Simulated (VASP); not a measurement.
Input:

```
KYO2
1.0
    1.71885     0.99238     6.16059
   -1.71885     0.99238     6.16059
    0.00000    -1.98475     6.16059
K Y O
1 1 2
Direct
  0.00000   0.00000   0.00000
  0.50000   0.50000   0.50000
  0.22865   0.22865   0.22865
  0.77135   0.77135   0.77135
```

Computed with PBEsol GGA, VASP's PBE PAW potentials (set 64) (plane waves; VASP). Settings: 520 eV cut-off, 8×8×8 Γ-centred mesh, tetrahedra with Blöchl corrections, potentials K_sv Y_sv O.

The cores are frozen, which limits the accuracy of field gradients.

**Question.** Give the principal components of the electric field gradient (V/Å²) and the asymmetry η at each nucleus.

**Answer.** 
| atom | Vxx | Vyy | Vzz | η |
|---|---|---|---|---|
| K1 | 19.4 | 19.4 | -38.8 | 0.00 |
| Y2 | -37.8 | -37.8 | 75.5 | 0.00 |
| O3 | -2.2 | -2.2 | 4.4 | 0.00 |
| O4 | -2.2 | -2.2 | 4.4 | 0.00 |

The structure comes from a computed database's KYO2 entry (R-3m); how it stands against other phases isn't given here. It was relaxed first.
